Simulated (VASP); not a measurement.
# PtBr2 (C2/m) in VASP: notebook, part 2 of 2

VASP 6.6.1.

## (4) Single point, r2SCAN+U, collinear spin, zero start

Contents of INCAR:

```
  PREC = Accurate
  ENCUT = 520
  EDIFF = 1E-7
  ISMEAR = 0
  SIGMA = 0.05
  LREAL = F
  LASPH = T
  NELM = 80
  ALGO = Normal
  ISIF = 2
  LWAVE = F
  LCHARG = F
  ISPIN = 2
  MAGMOM = 0 0 0
  LORBIT = 11
  LMAXMIX = 4
  LDAU = T
  LDAUTYPE = 2
  LDAUL = 2 -1
  LDAUU = 4 0
  LDAUJ = 0 0
  LDAUPRINT = 1
  METAGGA = R2SCAN
  LMIXTAU = T
  NBANDS = 23
```

Contents of KPOINTS:

```
Automatic mesh
0
Gamma
  5 5 4
```

Contents of POSCAR:

```
PtBr2
1.0
    3.4753837400     -2.1304793700      0.0000000000
    3.4753837400      2.1304793700      0.0000000000
   -0.0034215600      0.0000000000      4.9010198600
Pt Br
1 2
Direct
    0.0000000000      0.0000000000      0.0000000000
    0.6879000000      0.6879000000      0.2889000000
    0.3121000000      0.3121000000      0.7111000000
```

Potentials or basis: VASP PAW PBE potentials, release 64 (Pt, Br).

Started as:

```bash
$ cat potpaw_PBE.64/Pt/POTCAR potpaw_PBE.64/Br/POTCAR > POTCAR
$ mpirun -np 1 vasp_std > vasp.out
```

OUTCAR:

```text
PREC = Accurate
   ENCUT = 520
   EDIFF = 1E-7
   ISMEAR = 0
   LREAL = F
   LASPH = T
   NELM = 80
   ISIF = 2
   ISPIN = 2
   LORBIT = 11
   METAGGA = R2SCAN

 ion  position               nearest neighbor table
   1  0.000  0.000  0.000-   2 2.59   3 2.59   2 2.87   2 2.87   3 2.87   3 2.87
   2  0.688  0.688  0.289-   1 2.59   1 2.87   1 2.87
   3  0.312  0.312  0.711-   1 2.59   1 2.87   1 2.87

  LATTYP: Found a base centered monoclinic cell.
 ALAT       =     6.9507674800
 B/A-ratio  =     0.6130198935
 C/A-ratio  =     0.7051050216
 COS(beta)  =    -0.0006981321

  Lattice vectors:

 A1 = (   3.4753837400,  -2.1304793700,   0.0000000000)
 A2 = (   3.4753837400,   2.1304793700,   0.0000000000)
 A3 = (  -0.0034215600,   0.0000000000,   4.9010198600)

Analysis of symmetry for initial positions (statically):
=====================================================================
 Subroutine PRICEL returns:
 Original cell was already a primitive cell.

 Routine SETGRP: Setting up the symmetry group for a
 base centered monoclinic supercell.

 Subroutine GETGRP returns: Found  4 space group operations
 (whereof  4 operations were pure point group operations)
 out of a pool of  4 trial point group operations.

The static configuration has the point symmetry C_2h.

Analysis of symmetry for dynamics (positions and initial velocities):
=====================================================================
 Subroutine PRICEL returns:
 Original cell was already a primitive cell.

 Routine SETGRP: Setting up the symmetry group for a
 base centered monoclinic supercell.

 Subroutine GETGRP returns: Found  4 space group operations
 (whereof  4 operations were pure point group operations)
 out of a pool of  4 trial point group operations.
[... 204 lines left out ...]
  o =  0.9474  v =  0.6886  0.7251  0.0000  0.0000  0.0000  0.0000  0.0000  0.0000  0.0000  0.0000      0.0000  0.0000  0.0000  0.0000  0.0000  0.0000  0.0000  0.0000  0.0000  0.0000

 number of electron      23.9999995 magnetization      -0.0000071

 Free energy of the ion-electron system (eV)
  ---------------------------------------------------
  ext. energy  EPLUGINS =         0.00000000
  ---------------------------------------------------
  free energy    TOTEN  =       -75.03622818 eV

  energy without entropy =      -75.03413168  energy(sigma->0) =      -75.03517993

 E-fermi :   3.7102     XC(G=0): -10.3575

 val. band max:        3.7086619396   @ k =   0.4000   0.4000   0.0000
 cond. band min:       3.7347336469   @ k =  -0.4000   0.4000   0.0000
 fundamental gap:      0.0260717073
 Fermi energy:         3.7101950297

 spin component 1

 k-point     1 :       0.0000    0.0000    0.0000
  band No.  band energies     occupation
      1     -13.1665      1.00000
      2     -11.5249      1.00000
      3      -2.5104      1.00000
      4      -1.7669      1.00000
      5      -1.2322      1.00000
      6       0.1176      1.00000
[... 1241 lines left out ...]
     22      16.1780      0.00000
     23      16.6220      0.00000

 [... further k-points ...]

------------------------ aborting loop because EDIFF is reached ----------------------------------------

  FORCE on cell =-STRESS in cart. coord.  units (eV):
  Direction    XX          YY          ZZ          XY          YZ          ZX
  --------------------------------------------------------------------------------------
  -------------------------------------------------------------------------------------
  Total       -4.6358647      0.4534437      0.1910702      0.0000000      0.0000000      2.6651544
  in kB     -102.3398507     10.0100767      4.2180042      0.0000000      0.0000000     58.8350878
  external PRESSURE =     -29.3705899 kB  Pullay stress =       0.0000000 kB

 VOLUME and BASIS-vectors are now :
 -----------------------------------------------------------------------------
  energy-cutoff  :      520.00
  volume of cell :       72.58
      direct lattice vectors                 reciprocal lattice vectors
     3.475383740 -2.130479370  0.000000000     0.143869005 -0.234688966  0.000100440
     3.475383740  2.130479370  0.000000000     0.143869005  0.234688966  0.000100440
    -0.003421560  0.000000000  4.901019860     0.000000000  0.000000000  0.204039165

 POSITION                                       TOTAL-FORCE (eV/Angst)
 -----------------------------------------------------------------------------------
      0.00000      0.00000      0.00000        -0.000000      0.000000     -0.000000
      4.78044      0.00000      1.41590         0.351903      0.000000     -1.685962
      2.16690      0.00000      3.48512        -0.351903      0.000000      1.685962
 -----------------------------------------------------------------------------------
    total drift:                                0.000000      0.000000      0.000000

  FREE ENERGIE OF THE ION-ELECTRON SYSTEM (eV)
  ---------------------------------------------------
  free  energy   TOTEN  =       -75.0362281784 eV

  energy  without entropy=      -75.0341316784  energy(sigma->0) =      -75.03517993

 total charge

# of ion       s       p       d       tot
------------------------------------------
    1        0.417   0.285   8.323   9.025
    2        1.627   3.164   0.034   4.825
    3        1.627   3.164   0.034   4.825
--------------------------------------------------
tot          3.671   6.613   8.392  18.676

 magnetization (x)

# of ion       s       p       d       tot
------------------------------------------
    1       -0.000  -0.000  -0.000  -0.000
    2       -0.000  -0.000  -0.000  -0.000
    3       -0.000  -0.000  -0.000  -0.000
--------------------------------------------------
tot         -0.000  -0.000  -0.000  -0.000
```

OSZICAR:

```text
N       E                     dE             d eps       ncg     rms          rms(c)
DAV:   1     0.638943029463E+02    0.63894E+02   -0.10894E+04  3036   0.932E+02
DAV:   2    -0.741839647817E+02   -0.13808E+03   -0.13183E+03  3705   0.195E+02
DAV:   3    -0.813170595509E+02   -0.71331E+01   -0.70760E+01  3841   0.442E+01
[... 20 lines left out ...]
DAV:  24    -0.750362163806E+02    0.19624E-04   -0.65554E-05  3232   0.346E-02    0.177E-02
DAV:  25    -0.750362272912E+02   -0.10911E-04   -0.12650E-05  3197   0.186E-02    0.978E-03
DAV:  26    -0.750362279845E+02   -0.69329E-06   -0.27402E-06  3561   0.778E-03    0.566E-03
DAV:  27    -0.750362281614E+02   -0.17692E-06   -0.27397E-07  2935   0.337E-03    0.174E-03
DAV:  28    -0.750362281784E+02   -0.16996E-07   -0.14055E-07  1770   0.166E-03
   1 F= -.75036228E+02 E0= -.75035180E+02  d E =-.209650E-02  mag=    -0.0000
```

stdout:

```text
POSCAR found type information on POSCAR PtBr
 POSCAR found :  2 types and       3 ions
 scaLAPACK will be used
 -----------------------------------------------------------------------------
|                                                                             |
|                                                                             |
|     You enforced a specific xc type in the INCAR file but a different       |
|     I HOPE YOU KNOW WHAT YOU ARE DOING!                                     |
|                                                                             |
 -----------------------------------------------------------------------------

 LDA part: xc-table for (None), standard interpolation
 POSCAR, INCAR and KPOINTS ok, starting setup
 FFT: planning ... GRIDC
 FFT: planning ... GRID_SOFT
 FFT: planning ... GRID
 WAVECAR not read
 entering main loop
```

Run time: 4.9 min. Hardware: 1 thread of Intel Xeon 6975P-C (Granite Rapids), shared host; peak memory 0.28 GiB.

What came out:

* Free energy: -75.0362 eV
* Pressure: -2.9 GPa
* Largest force: 1.722 eV/Å
* Band gap on the k mesh: none (metal or under the smearing width)
* Net moment: 0.00 μB per cell
* Valence electrons inside the program's atomic spheres: Pt 9.03; Br 4.83

Forces on the atoms (eV/Å):
```
Pt   0.000  0.000  0.000
Br   0.352  0.000 -1.686
Br  -0.352  0.000  1.686
```

Levels at points of the mesh, in eV from the Fermi level:
Spin up:
| k point | band 10 | band 11 | band 12 | band 13 | band 14 | band 15 |
| --- | --- | --- | --- | --- | --- | --- |
| (0.00, 0.00, 0.00) | -1.87 | -1.36 | -1.17 | 0.21 | 2.16 | 4.61 |
| (0.00, 0.00, 0.50) | -3.07 | -2.54 | 0.07 | 0.94 | 4.36 | 5.11 |
Spin down:
```
           k point  band 9  band 10  band 11  band 12  band 13  band 14  band 15  band 16
(0.00, 0.00, 0.00)   -2.51    -1.87    -1.36    -1.17     0.21     2.16     4.61     6.92
(0.00, 0.00, 0.50)   -3.25    -3.07    -2.54     0.07     0.94     4.36     5.11     7.15
```

Eigenvalues of the final occupation matrices:
```tsv
site	spin	trace	eigenvalues
site 1 d	1	4.18	0.44 0.93 0.93 0.93 0.95
site 1 d	2	4.19	0.44 0.93 0.93 0.93 0.95
```

Caveat: the PAW data sets were made with another functional, which shifts forces and pressure a little. Spin-orbit coupling is left out, which matters for the levels of Pt.

## (5) Single point, r2SCAN+U, collinear spin, random start

Contents of INCAR:

```
PREC = Accurate ; ENCUT = 520
EDIFF = 1E-6 ; ISMEAR = 0
SIGMA = 0.05 ; LREAL = F
LASPH = T ; NELM = 100
ALGO = Normal ; ISIF = 2
LWAVE = F ; LCHARG = T
ISPIN = 2 ; MAGMOM = 0.31 0 0
LORBIT = 11 ; LMAXMIX = 4
LDAU = T ; LDAUTYPE = 2
LDAUL = 2 -1 ; LDAUU = 4 0
LDAUJ = 0 0 ; LDAUPRINT = 1
METAGGA = R2SCAN ; LMIXTAU = T
LELF = T ; LVHAR = T
NBANDS = 23
```

KPOINTS is that of step 4.

POSCAR is that of step 4.

Potentials or basis: VASP PAW PBE potentials, release 64 (Pt, Br).

Started as:

```bash
$ cat potpaw_PBE.64/Pt/POTCAR potpaw_PBE.64/Br/POTCAR > POTCAR
$ mpirun -np 1 vasp_std > vasp.out
```

OUTCAR:

```text
PREC = Accurate
   ENCUT = 520
   EDIFF = 1E-6
   ISMEAR = 0
   LREAL = F
   LASPH = T
   NELM = 100
   ISIF = 2
   ISPIN = 2
   LORBIT = 11
   METAGGA = R2SCAN

 ion  position               nearest neighbor table
   1  0.000  0.000  0.000-   2 2.59   3 2.59   2 2.87   2 2.87   3 2.87   3 2.87
   2  0.688  0.688  0.289-   1 2.59   1 2.87   1 2.87
   3  0.312  0.312  0.711-   1 2.59   1 2.87   1 2.87

  LATTYP: Found a base centered monoclinic cell.
 ALAT       =     6.9507674800
 B/A-ratio  =     0.6130198935
 C/A-ratio  =     0.7051050216
 COS(beta)  =    -0.0006981321

  Lattice vectors:

 A1 = (   3.4753837400,  -2.1304793700,   0.0000000000)
 A2 = (   3.4753837400,   2.1304793700,   0.0000000000)
 A3 = (  -0.0034215600,   0.0000000000,   4.9010198600)

Analysis of symmetry for initial positions (statically):
=====================================================================
[... 1496 lines left out ...]
     22      16.5540      0.00000
     23      16.8528      0.00000

 [... further k-points ...]

------------------------ aborting loop because EDIFF is reached ----------------------------------------

  FORCE on cell =-STRESS in cart. coord.  units (eV):
  Direction    XX          YY          ZZ          XY          YZ          ZX
  --------------------------------------------------------------------------------------
  -------------------------------------------------------------------------------------
  Total       -1.0096416     -0.7338896      1.9683839      0.0000000      0.0000000     -0.3758252
  in kB      -22.2885213    -16.2011105     43.4534058      0.0000000      0.0000000     -8.2965961
  external PRESSURE =       1.6545913 kB  Pullay stress =       0.0000000 kB

 VOLUME and BASIS-vectors are now :
 -----------------------------------------------------------------------------
  energy-cutoff  :      520.00
  volume of cell :       72.58
      direct lattice vectors                 reciprocal lattice vectors
     3.475383740 -2.130479370  0.000000000     0.143869005 -0.234688966  0.000100440
     3.475383740  2.130479370  0.000000000     0.143869005  0.234688966  0.000100440
    -0.003421560  0.000000000  4.901019860     0.000000000  0.000000000  0.204039165

 POSITION                                       TOTAL-FORCE (eV/Angst)
 -----------------------------------------------------------------------------------
      0.00000      0.00000      0.00000         0.000000     -0.000000      0.000000
      4.78044      0.00000      1.41590        -0.605712      0.000000     -1.356093
      2.16690      0.00000      3.48512         0.605712      0.000000      1.356093
 -----------------------------------------------------------------------------------
    total drift:                                0.000000      0.000000      0.000000

  FREE ENERGIE OF THE ION-ELECTRON SYSTEM (eV)
  ---------------------------------------------------
  free  energy   TOTEN  =       -75.5990475015 eV

  energy  without entropy=      -75.5990475015  energy(sigma->0) =      -75.59904750

 total charge

# of ion       s       p       d       tot
------------------------------------------
    1        0.459   0.307   8.102   8.868
    2        1.623   3.208   0.032   4.863
    3        1.623   3.208   0.032   4.863
--------------------------------------------------
tot          3.705   6.723   8.167  18.595

 magnetization (x)

# of ion       s       p       d       tot
------------------------------------------
    1        0.033  -0.001   1.396   1.428
    2        0.015   0.226   0.003   0.244
    3        0.015   0.226   0.003   0.244
--------------------------------------------------
tot          0.063   0.450   1.402   1.916
```

stdout:

```text
POSCAR found type information on POSCAR PtBr
 POSCAR found :  2 types and       3 ions
 scaLAPACK will be used
 -----------------------------------------------------------------------------
|                                                                             |
|                                                                             |
|     You enforced a specific xc type in the INCAR file but a different       |
|     I HOPE YOU KNOW WHAT YOU ARE DOING!                                     |
|                                                                             |
 -----------------------------------------------------------------------------

 LDA part: xc-table for (None), standard interpolation
 POSCAR, INCAR and KPOINTS ok, starting setup
 FFT: planning ... GRIDC
 FFT: planning ... GRID_SOFT
 FFT: planning ... GRID
 WAVECAR not read
 entering main loop
```

Wall time 10 min (1 thread of Intel Xeon 6975P-C (Granite Rapids), shared host); peak memory 0.28 GiB.

Results:

```
Free energy                                           : -75.5990 eV
Pressure                                              : 0.2 GPa
Largest force                                         : 1.485 eV/Å
Band gap on the k mesh                                : 1.08 eV, indirect (least direct gap 1.42 eV)
Net moment                                            : 2.00 μB per cell
Site moments                                          : Pt +1.43; Br +0.24 μB
Valence electrons inside the program's atomic spheres : Pt 8.87; Br 4.86
```

Forces in eV/Å, atoms in the order of the input:
```
Pt   0.000  0.000  0.000
Br  -0.606  0.000 -1.356
Br   0.606  0.000  1.356
```

Eigenvalues of the final occupation matrices:
```csv
site,spin,trace,eigenvalues
site 1 d,1,4.77,0.94 0.94 0.94 0.97 0.98
site 1 d,2,3.37,0.24 0.33 0.93 0.93 0.93
```

Caveat: the PAW data sets were made with another functional, which shifts forces and pressure a little; spin-orbit coupling is left out, which moves the levels of the heavy elements; an odd mesh through Γ misses points on the zone boundary, where band edges often lie.

## (6) Summary

```tsv
spin	gap on the mesh (eV)	pressure (GPa)	moment (μB)	largest force (eV/Å)
collinear, ferromagnetic start	1.08	0.2	2.00	1.48
collinear, zero start	none	-2.9	0.00	1.72
collinear, random start	1.08	0.2	2.00	1.49
```

Alike in all rows: task single point; level r2SCAN+U; potentials or basis VASP PAW PBE potentials, release 64 (Pt, Br); Pt d U = 4 eV; cell as given; k mesh 5 × 5 × 4; cutoff (eV) 520; smearing gaussian 0.05 eV.

On the cell as given the gap runs from zero (r2SCAN+U) to 1.08 eV (r2SCAN+U).

Caveats: the PAW data sets were made with another functional, which shifts forces and pressure a little; spin-orbit coupling is left out, which moves the levels of the heavy elements (some runs); an odd mesh through Γ misses points on the zone boundary, where band edges often lie (some runs).

Absolute energies hang on the potentials; compare differences alone.
